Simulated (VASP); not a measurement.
# NaTeH (P2_1) in VASP: single point with PBE

Aim: the single point of NaTeH with PBE.

All numbers are computed with VASP 6.6.1; they aren't measurements. Logs are shortened: lines on timing, memory, paths and dates and some standing lists are left out, and cuts for length are marked.

## (1) The cell of the first run

Symmetry: P2_1, No. 4, monoclinic system. The conventional cell has a = 4.700 Å, b = 4.721 Å, c = 6.824 Å, α = 90.00°, β = 104.14°, γ = 90.00°. Within 3.5 Å of Na (site symmetry 1) lie 2 H at 2.62 to 2.65 Å and 5 Te at 3.29 to 3.37 Å. Within 2.3 Å of H (site symmetry 1) lie 1 Te at 1.70 Å. Te (site symmetry 1) has 1 H at 1.70 Å within 2.3 Å.

## (2) Single point, PBE

INCAR reads:

```
ALGO = Normal
EDIFF = 1E-6
ENCUT = 520
GGA = PE
ISIF = 2
ISMEAR = 0
LASPH = T
LCHARG = F
LREAL = F
LWAVE = F
NBANDS = 23
NELM = 80
PREC = Accurate
SIGMA = 0.01
```

KPOINTS reads:

```
k-points
0
Gamma
  6 6 4
```

POSCAR reads:

```
NaTeH
1.0
    4.6999412280      0.0000000000      0.0000000000
    0.0000000000      4.7214227930      0.0000000000
   -1.6675697720      0.0000000000      6.6170734510
Na H Te
2 2 2
Direct
    0.2808120107      0.7835418524      0.2601693449
    0.7191879893      0.2835418524      0.7398306551
    0.4391569685      0.9393254082      0.9289504271
    0.5608430315      0.4393254082      0.0710495729
    0.2096057641      0.7770927394      0.7290679624
    0.7903942359      0.2770927394      0.2709320376
```

Potentials or basis: VASP PAW PBE potentials, release 64 (Na_pv, H, Te).

The run is started by

```sh
> cat potpaw_PBE.64/Na_pv/POTCAR potpaw_PBE.64/H/POTCAR potpaw_PBE.64/Te/POTCAR > POTCAR
> mpirun -np 1 vasp_std > vasp.out
```

OUTCAR:

```text
EDIFF = 1E-6
   ENCUT = 520
   GGA = PE
   ISIF = 2
   ISMEAR = 0
   LASPH = T
   LREAL = F
   NELM = 80
   PREC = Accurate

 ion  position               nearest neighbor table
   1  0.281  0.784  0.260-
   2  0.719  0.284  0.740-
   3  0.439  0.939  0.929-   5 1.70
   4  0.561  0.439  0.071-   6 1.70
   5  0.210  0.777  0.729-   3 1.70
   6  0.790  0.277  0.271-   4 1.70

  LATTYP: Found a simple monoclinic cell.
 ALAT       =     4.6999412280
 B/A-ratio  =     1.0045706029
 C/A-ratio  =     1.4519248494
 COS(beta)  =    -0.2443697524

  Lattice vectors:

 A1 = (   4.6999412280,   0.0000000000,   0.0000000000)
 A2 = (   0.0000000000,   4.7214227930,   0.0000000000)
 A3 = (  -1.6675697720,   0.0000000000,   6.6170734510)

Analysis of symmetry for initial positions (statically):
=====================================================================
 Subroutine PRICEL returns:
 Original cell was already a primitive cell.

 Routine SETGRP: Setting up the symmetry group for a
 simple monoclinic supercell.

 Subroutine GETGRP returns: Found  2 space group operations
 (whereof  1 operations were pure point group operations)
 out of a pool of  4 trial point group operations.

The static configuration has the point symmetry C_1 .
 The point group associated with its full space group is C_2 .

Analysis of symmetry for dynamics (positions and initial velocities):
=====================================================================
 Subroutine PRICEL returns:
 Original cell was already a primitive cell.

 Routine SETGRP: Setting up the symmetry group for a
 simple monoclinic supercell.

 Subroutine GETGRP returns: Found  2 space group operations
 (whereof  1 operations were pure point group operations)
 out of a pool of  4 trial point group operations.

The dynamic configuration has the point symmetry C_1 .
 The point group associated with its full space group is C_2 .

 Subroutine INISYM returns: Found  2 space group operations
 (whereof  1 operations are pure point group operations),
 and found     1 'primitive' translations

----------------------------------------------------------------------------------------

                                     Primitive cell

  volume of cell :     146.8356

  direct lattice vectors                    reciprocal lattice vectors
     4.699941228  0.000000000  0.000000000     0.212768618  0.000000000  0.053619855
     0.000000000  4.721422793  0.000000000     0.000000000  0.211800562  0.000000000
    -1.667569772  0.000000000  6.617073451     0.000000000  0.000000000  0.151124210

  length of vectors
     4.699941228  4.721422793  6.823961459     0.219420996  0.211800562  0.151124210

  position of ions in fractional coordinates (direct lattice)
     0.280812011  0.783541852  0.260169345
     0.719187989  0.283541852  0.739830655
     0.439156969  0.939325408  0.928950427
     0.560843031  0.439325408  0.071049573
     0.209605764  0.777092739  0.729067962
     0.790394236  0.277092739  0.270932038

  ion indices of the primitive-cell ions
   primitive index   ion index
                 1           1
                 2           2
                 3           3
                 4           4
                 5           5
                 6           6

----------------------------------------------------------------------------------------

 KPOINTS: k-points

Automatic generation of k-mesh.
 Grid dimensions read from file:
 generate k-points for:    6    6    4

 Generating k-lattice:

  Cartesian coordinates                     Fractional coordinates (reciprocal lattice)
     0.035461436  0.000000000  0.008936642     0.166666667  0.000000000  0.000000000
     0.000000000  0.035300094  0.000000000     0.000000000  0.166666667  0.000000000
     0.000000000  0.000000000  0.037781053     0.000000000  0.000000000  0.250000000

  Length of vectors
     0.036570166  0.035300094  0.037781053

  Shift w.r.t. Gamma in fractional coordinates (k-lattice)
     0.000000000  0.000000000  0.000000000

 Subroutine IBZKPT returns following result:
 ===========================================

 Found     56 irreducible k-points:

 Following reciprocal coordinates:
            Coordinates               Weight
  0.000000  0.000000  0.000000      1.000000
  0.166667  0.000000  0.000000      2.000000
  0.333333  0.000000  0.000000      2.000000
  0.500000  0.000000  0.000000      1.000000
  0.000000  0.166667  0.000000      2.000000
  0.166667  0.166667  0.000000      4.000000
[... 16 lines left out ...]
  0.000000  0.166667  0.250000      4.000000
  0.166667  0.166667  0.250000      4.000000
 [... further k-points ...]
   k-points           NKPTS =     56   k-points in BZ     NKDIM =     56   number of bands    NBANDS=     23
   number of dos      NEDOS =    301   number of ions     NIONS =      6
   total plane-waves  NPLWV =  69984
   dimension x,y,z NGX =    36 NGY =   36 NGZ =   54
   dimension x,y,z NGXF=    72 NGYF=   72 NGZF=  108
   ions per type =               2   2   2
   NGX,Y,Z   is equivalent  to a cutoff of  12.73, 12.68, 13.16 a.u.
   NGXF,Y,Z  is equivalent  to a cutoff of  25.47, 25.35, 26.31 a.u.
 SYSTEM =  unknown system
   PREC   = accura    normal or accurate (medium, high low for compatibility)
   ISTART =      0    job   : 0-new  1-cont  2-samecut
   ICHARG =      2    charge: 1-file 2-atom 10-const
   ISPIN  =      1    spin polarized calculation?
   LNONCOLLINEAR =      F non collinear calculations
   LSORBIT =      F    spin-orbit coupling
   LASPH  =      T    aspherical Exc in radial PAW
   ENCUT  =  520.0 eV  38.22 Ry    6.18 a.u.   8.74  8.78 12.69*2*pi/ulx,y,z
   NELM   =     80;   NELMIN=  2; NELMDL= -5     # of ELM steps
   EDIFF  = 0.1E-05   stopping-criterion for ELM
   LREAL  =      F    real-space projection
   EDIFFG = 0.1E-04   stopping-criterion for IOM
   NSW    =      0    number of steps for IOM
   IBRION =     -1    ionic relax: 0-MD 1-quasi-New 2-CG
   NFREE  =      0    steps in history (QN), initial steepest desc. (CG)
   ISIF   =      2    stress and relaxation
   ISYM   =      2    0-nonsym 1-usesym 2-fastsym
   POTIM  = 0.5000    time-step for ionic-motion
   TEBEG  =    0.0;   TEEND  =   0.0 temperature during run
   PSTRESS=    0.0 pullay stress
   NELECT =      28.0000    total number of electrons
   NUPDOWN=      -1.0000    fix difference up-down
   EMIN   =  10.00;   EMAX   =-10.00  energy-range for DOS
   EFERMI =   0.00;   METHOD = LEGACY
   ISMEAR =     0;   SIGMA  =   0.01  broadening in eV -4-tet -1-fermi 0-gaus
   EFERMI_NEDOS =   21; number of points for ismear=-14 and -15
   IALGO  =     38    algorithm
   IMIX   =      4    mixing-type and parameters
     AMIX     =   0.40;   BMIX     =  1.00
     AMIX_MAG =   1.60;   BMIX_MAG =  1.00
  volume/ion in A,a.u.               =      24.47       165.15
  Fermi-wavevector in a.u.,A,eV,Ry     =   0.942288  1.780666 12.080709  0.887907
  Thomas-Fermi vector in A             =   2.069883
   LORBIT       =      0    0 simple, 1 ext, 2 COOP (PROOUT), +10 PAW based schemes
   GGA     = PE    functional components
   LHFCALC =     F    Hartree Fock is set to
   AEXX    =    0.0000 exact exchange contribution
   IVDW    =     0    specifies the selected vdW correction
   LEPSILON=     F    determine dielectric tensor
   LRPA    =     F    only Hartree local field effects (RPA)
 non-spin polarized calculation
 Gauss-broadening in eV      SIGMA  =   0.01
  energy-cutoff  :      520.00
  volume of cell :      146.84
 maximum number of plane-waves:      3976
   NGX = 17   NGY = 17   NGZ = 25

 number of electron      27.9999999 magnetization

 Free energy of the ion-electron system (eV)
  ---------------------------------------------------
  ext. energy  EPLUGINS =         0.00000000
  ---------------------------------------------------
  free energy    TOTEN  =       -17.94155538 eV

  energy without entropy =      -17.94155538  energy(sigma->0) =      -17.94155538

 E-fermi :   1.7476     XC(G=0):  -7.7444

 val. band max:        1.6436481617   @ k =   0.0000   0.0000   0.0000
 cond. band min:       3.9129498113   @ k =   0.0000   0.0000   0.0000
 fundamental gap:      2.2693016496
 Fermi energy:         1.7475620626

 k-point     1 :       0.0000    0.0000    0.0000
  band No.  band energies     occupation
      1     -21.9485      2.00000
      2     -21.9449      2.00000
      3     -21.9383      2.00000
      4     -21.9378      2.00000
      5     -21.9202      2.00000
      6     -21.9194      2.00000
[... 15 lines left out ...]
     22       9.8935      0.00000
     23      10.3531      0.00000

 k-point     2 :       0.1667    0.0000    0.0000
  band No.  band energies     occupation
      1     -21.9483      2.00000
      2     -21.9451      2.00000
      3     -21.9385      2.00000
      4     -21.9380      2.00000
      5     -21.9204      2.00000
      6     -21.9195      2.00000
[... 15 lines left out ...]
     22       9.1766      0.00000
     23       9.3729      0.00000

 k-point     3 :       0.3333    0.0000    0.0000
  band No.  band energies     occupation
      1     -21.9477      2.00000
      2     -21.9455      2.00000
      3     -21.9389      2.00000
      4     -21.9385      2.00000
      5     -21.9207      2.00000
      6     -21.9199      2.00000
[... 15 lines left out ...]
     22       8.6624      0.00000
     23       9.0437      0.00000
[... 495 lines left out ...]
 k-point    23 :       0.0000    0.1667    0.2500
  band No.  band energies     occupation
      1     -21.9478      2.00000
      2     -21.9455      2.00000
      3     -21.9384      2.00000
      4     -21.9381      2.00000
      5     -21.9203      2.00000
      6     -21.9197      2.00000
[... 15 lines left out ...]
     22       8.8368      0.00000
     23       9.3661      0.00000

 k-point    24 :       0.1667    0.1667    0.2500
  band No.  band energies     occupation
      1     -21.9475      2.00000
      2     -21.9458      2.00000
      3     -21.9385      2.00000
      4     -21.9384      2.00000
      5     -21.9205      2.00000
      6     -21.9199      2.00000
[... 15 lines left out ...]
     22       8.5516      0.00000
     23       9.0255      0.00000

 [... further k-points ...]

------------------------ aborting loop because EDIFF is reached ----------------------------------------

  FORCE on cell =-STRESS in cart. coord.  units (eV):
  Direction    XX          YY          ZZ          XY          YZ          ZX
  --------------------------------------------------------------------------------------
  -------------------------------------------------------------------------------------
  Total        0.0163178      0.0219518      0.0654160      0.0000000      0.0000000      0.0695131
  in kB        0.1780491      0.2395243      0.7137787      0.0000000      0.0000000      0.7584834
  external PRESSURE =       0.3771174 kB  Pullay stress =       0.0000000 kB

 VOLUME and BASIS-vectors are now :
 -----------------------------------------------------------------------------
  energy-cutoff  :      520.00
  volume of cell :      146.84
      direct lattice vectors                 reciprocal lattice vectors
     4.699941228  0.000000000  0.000000000     0.212768618  0.000000000  0.053619855
     0.000000000  4.721422793  0.000000000     0.000000000  0.211800562  0.000000000
    -1.667569772  0.000000000  6.617073451     0.000000000  0.000000000  0.151124210

 POSITION                                       TOTAL-FORCE (eV/Angst)
 -----------------------------------------------------------------------------------
      0.88595      3.69943      1.72156         0.000686     -0.000154     -0.002012
      2.14642      1.33872      4.89551        -0.000686     -0.000154      0.002012
      0.51492      4.43495      6.14693         0.022334      0.023579      0.039249
      2.51745      2.07424      0.47014        -0.022334      0.023579     -0.039249
     -0.23064      3.66898      4.82430        -0.024067     -0.023425     -0.042540
      3.26301      1.30827      1.79278         0.024067     -0.023425      0.042540
 -----------------------------------------------------------------------------------
    total drift:                                0.000001     -0.000335     -0.000005

  FREE ENERGIE OF THE ION-ELECTRON SYSTEM (eV)
  ---------------------------------------------------
  free  energy   TOTEN  =       -17.9415553817 eV

  energy  without entropy=      -17.9415553817  energy(sigma->0) =      -17.94155538
```

It took 4.4 min on 1 thread of Intel Xeon 8259CL, shared host; peak memory 0.35 GiB.

Results:

* Free energy: -17.9416 eV
* Pressure: 0.0 GPa
* Largest force: 0.054 eV/Å
* Band gap on the k mesh: 2.27 eV, direct

Forces on the atoms (eV/Å):
```
Na   0.001  0.000 -0.002
Na  -0.001  0.000  0.002
H    0.022  0.024  0.039
H   -0.022  0.024 -0.039
Te  -0.024 -0.023 -0.043
Te   0.024 -0.023  0.043
```

Caveat: spin-orbit coupling is left out, which moves the levels of the heavy elements. A k mesh can miss the band edges.
